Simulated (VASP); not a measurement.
# Ta3Ru (Fm-3m) in VASP: notebook, part 2 of 2

VASP 6.6.1. The steps go on from the part before.

## Step 3: Relaxation of cell and atoms, PBEsol

This run uses another cell than the first one, of 17.89 Å³/atom.

File INCAR:

```
PREC = Accurate ; ENCUT = 500
EDIFF = 1E-7 ; ISMEAR = -1
SIGMA = 0.1 ; LREAL = F
LASPH = T ; NELM = 120
ALGO = Normal ; ISIF = 3
LWAVE = F ; LCHARG = F
GGA = PS ; IBRION = 2
NSW = 50 ; EDIFFG = -0.03
GGA_COMPAT = F ; NELMIN = 4
```

File KPOINTS:

```
regular mesh
0
Gamma
  6 6 6
```

File POSCAR:

```
Ta3Ru
1.0
    0.0000000000      3.2950000000      3.2950000000
    3.2950000000      0.0000000000      3.2950000000
    3.2950000000      3.2950000000      0.0000000000
Ru Ta
1 3
Direct
    0.0000000000      0.0000000000      0.0000000000
    0.5000000000      0.5000000000      0.5000000000
    0.2500000000      0.2500000000      0.2500000000
    0.7500000000      0.7500000000      0.7500000000
```

Potentials or basis: VASP PAW PBE potentials, release 64 (Ru_pv, Ta_pv).

The run is started by

```sh
cat potpaw_PBE.64/Ru_pv/POTCAR potpaw_PBE.64/Ta_pv/POTCAR > POTCAR
mpirun -np 1 vasp_std > vasp.out
```

OUTCAR:

```text
PREC = Accurate
   ENCUT = 500
   EDIFF = 1E-7
   ISMEAR = -1
   LREAL = F
   LASPH = T
   NELM = 120
   ISIF = 3
   GGA = PS
   IBRION = 2
   NSW = 50
   EDIFFG = -0.03
   NELMIN = 4

 ion  position               nearest neighbor table
   1  0.000  0.000  0.000-   4 2.85   4 2.85   4 2.85   3 2.85   4 2.85   3 2.85   3 2.85   3 2.85
                             2 3.29   2 3.29   2 3.29   2 3.29   2 3.29   2 3.29
   2  0.500  0.500  0.500-   3 2.85   3 2.85   3 2.85   3 2.85   4 2.85   4 2.85   4 2.85   4 2.85
                             1 3.29   1 3.29   1 3.29   1 3.29   1 3.29   1 3.29
   3  0.250  0.250  0.250-   1 2.85   1 2.85   1 2.85   1 2.85   2 2.85   2 2.85   2 2.85   2 2.85
                             4 3.29   4 3.29   4 3.29   4 3.29   4 3.29   4 3.29
   4  0.750  0.750  0.750-   2 2.85   2 2.85   2 2.85   1 2.85   2 2.85   1 2.85   1 2.85   1 2.85
                             3 3.29   3 3.29   3 3.29   3 3.29   3 3.29   3 3.29

  LATTYP: Found a face centered cubic cell.
 ALAT       =     6.5900000000

  Lattice vectors:

 A1 = (   0.0000000000,   3.2950000000,   3.2950000000)
 A2 = (   3.2950000000,   0.0000000000,   3.2950000000)
 A3 = (   3.2950000000,   3.2950000000,   0.0000000000)

Analysis of symmetry for initial positions (statically):
=====================================================================
 Subroutine PRICEL returns:
 Original cell was already a primitive cell.

 Routine SETGRP: Setting up the symmetry group for a
 face centered cubic supercell.

 Subroutine GETGRP returns: Found 48 space group operations
 (whereof 48 operations were pure point group operations)
 out of a pool of 48 trial point group operations.

The static configuration has the point symmetry O_h .

Analysis of symmetry for dynamics (positions and initial velocities):
=====================================================================
 Subroutine PRICEL returns:
 Original cell was already a primitive cell.

 Routine SETGRP: Setting up the symmetry group for a
 face centered cubic supercell.

 Subroutine GETGRP returns: Found 48 space group operations
 (whereof 48 operations were pure point group operations)
 out of a pool of 48 trial point group operations.

The dynamic configuration has the point symmetry O_h .

 Subroutine INISYM returns: Found 48 space group operations
 (whereof 48 operations are pure point group operations),
 and found     1 'primitive' translations

----------------------------------------------------------------------------------------

                                     Primitive cell

  volume of cell :      71.5478

  direct lattice vectors                    reciprocal lattice vectors
     0.000000000  3.295000000  3.295000000    -0.151745068  0.151745068  0.151745068
     3.295000000  0.000000000  3.295000000     0.151745068 -0.151745068  0.151745068
     3.295000000  3.295000000  0.000000000     0.151745068  0.151745068 -0.151745068

  length of vectors
     4.659833688  4.659833688  4.659833688     0.262830168  0.262830168  0.262830168

  position of ions in fractional coordinates (direct lattice)
     0.000000000  0.000000000  0.000000000
     0.500000000  0.500000000  0.500000000
     0.250000000  0.250000000  0.250000000
     0.750000000  0.750000000  0.750000000

  ion indices of the primitive-cell ions
   primitive index   ion index
                 1           1
                 2           2
                 3           3
                 4           4

----------------------------------------------------------------------------------------

 KPOINTS: regular mesh

Automatic generation of k-mesh.
 Grid dimensions read from file:
 generate k-points for:    6    6    6

 Generating k-lattice:

  Cartesian coordinates                     Fractional coordinates (reciprocal lattice)
    -0.025290845  0.025290845  0.025290845     0.166666667  0.000000000  0.000000000
     0.025290845 -0.025290845  0.025290845     0.000000000  0.166666667  0.000000000
     0.025290845  0.025290845 -0.025290845     0.000000000  0.000000000  0.166666667

  Length of vectors
     0.043805028  0.043805028  0.043805028

  Shift w.r.t. Gamma in fractional coordinates (k-lattice)
     0.000000000  0.000000000  0.000000000

 Subroutine IBZKPT returns following result:
 ===========================================

 Found     16 irreducible k-points:

 Following reciprocal coordinates:
            Coordinates               Weight
  0.000000  0.000000  0.000000      1.000000
  0.166667  0.000000  0.000000      8.000000
  0.333333  0.000000  0.000000      8.000000
  0.500000  0.000000  0.000000      4.000000
  0.166667  0.166667  0.000000      6.000000
  0.333333  0.166667  0.000000     24.000000
[... 8 lines left out ...]
 -0.333333  0.333333  0.166667     24.000000
 -0.333333  0.500000  0.166667     12.000000
   k-points           NKPTS =     16   k-points in BZ     NKDIM =     16   number of bands    NBANDS=     28
   number of dos      NEDOS =    301   number of ions     NIONS =      4
   total plane-waves  NPLWV =  46656
   dimension x,y,z NGX =    36 NGY =   36 NGZ =   36
   dimension x,y,z NGXF=    72 NGYF=   72 NGZF=   72
   ions per type =               1   3
   NGX,Y,Z   is equivalent  to a cutoff of  12.84, 12.84, 12.84 a.u.
   NGXF,Y,Z  is equivalent  to a cutoff of  25.69, 25.69, 25.69 a.u.
 SYSTEM =  unknown system
   PREC   = accura    normal or accurate (medium, high low for compatibility)
   ISTART =      0    job   : 0-new  1-cont  2-samecut
   ICHARG =      2    charge: 1-file 2-atom 10-const
   ISPIN  =      1    spin polarized calculation?
   LNONCOLLINEAR =      F non collinear calculations
   LSORBIT =      F    spin-orbit coupling
   LASPH  =      T    aspherical Exc in radial PAW
   ENCUT  =  500.0 eV  36.75 Ry    6.06 a.u.   8.50  8.50  8.50*2*pi/ulx,y,z
   NELM   =    120;   NELMIN=  4; NELMDL= -5     # of ELM steps
   EDIFF  = 0.1E-06   stopping-criterion for ELM
   LREAL  =      F    real-space projection
   EDIFFG = -.3E-01   stopping-criterion for IOM
   NSW    =     50    number of steps for IOM
   IBRION =      2    ionic relax: 0-MD 1-quasi-New 2-CG
   NFREE  =      1    steps in history (QN), initial steepest desc. (CG)
   ISIF   =      3    stress and relaxation
   ISYM   =      2    0-nonsym 1-usesym 2-fastsym
   POTIM  = 0.5000    time-step for ionic-motion
   TEBEG  =    0.0;   TEEND  =   0.0 temperature during run
   PSTRESS=    0.0 pullay stress
   NELECT =      47.0000    total number of electrons
   NUPDOWN=      -1.0000    fix difference up-down
   EMIN   =  10.00;   EMAX   =-10.00  energy-range for DOS
   EFERMI =   0.00;   METHOD = LEGACY
   ISMEAR =    -1;   SIGMA  =   0.10  broadening in eV -4-tet -1-fermi 0-gaus
   EFERMI_NEDOS =   21; number of points for ismear=-14 and -15
   IALGO  =     38    algorithm
   IMIX   =      4    mixing-type and parameters
     AMIX     =   0.40;   BMIX     =  1.00
     AMIX_MAG =   1.60;   BMIX_MAG =  1.00
  volume/ion in A,a.u.               =      17.89       120.71
  Fermi-wavevector in a.u.,A,eV,Ry     =   1.423122  2.689310 27.555543  2.025275
  Thomas-Fermi vector in A             =   2.543753
   LORBIT       =      0    0 simple, 1 ext, 2 COOP (PROOUT), +10 PAW based schemes
   GGA     = PS    functional components
   LHFCALC =     F    Hartree Fock is set to
   AEXX    =    0.0000 exact exchange contribution
   IVDW    =     0    specifies the selected vdW correction
   LEPSILON=     F    determine dielectric tensor
   LRPA    =     F    only Hartree local field effects (RPA)
 conjugate gradient relaxation of ions
 non-spin polarized calculation
  energy-cutoff  :      500.00
  volume of cell :       71.55
 maximum number of plane-waves:      1853
 NGX is ok and might be reduce to    36
   NGX = 17   NGY = 17   NGZ = 17

--------------------------------------- Ionic step        1  -------------------------------------------

 number of electron      47.0000001 magnetization

 Free energy of the ion-electron system (eV)
  ---------------------------------------------------
  ext. energy  EPLUGINS =         0.00000000
  ---------------------------------------------------
  free energy    TOTEN  =       -48.34005319 eV

  energy without entropy =      -48.24711937  energy(sigma->0) =      -48.29358628

------------------------ aborting loop because EDIFF is reached ----------------------------------------

  FORCE on cell =-STRESS in cart. coord.  units (eV):
  Direction    XX          YY          ZZ          XY          YZ          ZX
  --------------------------------------------------------------------------------------
  -------------------------------------------------------------------------------------
  Total       -8.1050656     -8.1050656     -8.1050656     -0.0000000     -0.0000000      0.0000000
  in kB     -181.4975914   -181.4975914   -181.4975914     -0.0000000     -0.0000000      0.0000000
  external PRESSURE =    -181.4975914 kB  Pullay stress =       0.0000000 kB
[... 137 lines left out ...]
  energy  without entropy=      -48.6464342484  energy(sigma->0) =      -48.68305723

--------------------------------------- Ionic step        5  -------------------------------------------

 number of electron      46.9999999 magnetization

 Free energy of the ion-electron system (eV)
  ---------------------------------------------------
  ext. energy  EPLUGINS =         0.00000000
  ---------------------------------------------------
  free energy    TOTEN  =       -48.71984194 eV

  energy without entropy =      -48.64698819  energy(sigma->0) =      -48.68341506

 E-fermi :   7.3572     XC(G=0): -13.2291

 val. band max:        7.3225230374   @ k =   0.5000   0.3333   0.1667
 cond. band min:       7.4395038076   @ k =  -0.3333   0.5000   0.1667
 fundamental gap:      0.1169807701
 Fermi energy:         7.3571829134

 k-point     1 :       0.0000    0.0000    0.0000
  band No.  band energies     occupation
      1     -35.4068      2.00000
      2     -35.4068      2.00000
      3     -35.4068      2.00000
      4     -26.7801      2.00000
      5     -26.7801      2.00000
      6     -26.7801      2.00000
[... 516 lines left out ...]
  FREE ENERGIE OF THE ION-ELECTRON SYSTEM (eV)
  ---------------------------------------------------
  free  energy   TOTEN  =       -48.7198419364 eV

  energy  without entropy=      -48.6469881862  energy(sigma->0) =      -48.68341506

 reached required accuracy - stopping structural energy minimisation
```

OSZICAR:

```text
N       E                     dE             d eps       ncg     rms          rms(c)
DAV:   1     0.471915967873E+03    0.47192E+03   -0.26129E+04   896   0.168E+03
DAV:   2    -0.289168521141E+02   -0.50083E+03   -0.49096E+03   956   0.508E+02
DAV:   3    -0.506248746946E+02   -0.21708E+02   -0.20362E+02  1172   0.884E+01
[... 59 lines left out ...]
DAV:   4    -0.487198346658E+02    0.70752E-04   -0.83664E-04   948   0.205E-01    0.354E-02
DAV:   5    -0.487198372567E+02   -0.25909E-05   -0.22679E-05  1064   0.395E-02    0.233E-02
DAV:   6    -0.487198423106E+02   -0.50538E-05   -0.44072E-06  1044   0.141E-02    0.561E-03
DAV:   7    -0.487198419270E+02    0.38360E-06   -0.29099E-06  1116   0.133E-02    0.167E-03
DAV:   8    -0.487198419364E+02   -0.94387E-08   -0.12281E-07   512   0.324E-03
   5 F= -.48719842E+02 E0= -.48683415E+02  d E =-.379789E+00
```

It took 4 min on 1 thread of Intel Xeon Platinum 8175M at 2.50GHz (Skylake/Cascade Lake), shared host; peak memory 0.22 GiB.

What came out:

```yaml
Free_energy: -48.7198 eV
Relaxed_volume: 16.34 Å³/atom
Relaxed_cell: a = 4.521 Å, b = 4.521 Å, c = 4.521 Å, α = 60.00°, β = 60.00°, γ = 60.00°
Space_group_after_relaxing_to_0.1_Å: Fm-3m (No. 225)
Pressure_after_relaxing: 0.0 GPa
Band_gap_on_the_k_mesh: zero (an odd number of electrons rules out a gap without spin polarisation)
```

Final structure:
```
Ru Ta
1.0
     0.00000    3.19695    3.19695
     3.19695    0.00000    3.19695
     3.19695    3.19695    0.00000
Ru Ta
1 3
Direct
  0.00000 0.00000 0.00000
  0.50000 0.50000 0.50000
  0.25000 0.25000 0.25000
  0.75000 0.75000 0.75000
```

Caveat: the PAW data sets were made with another functional, which shifts forces and pressure a little; spin-orbit coupling is left out, which moves the levels of the heavy elements.
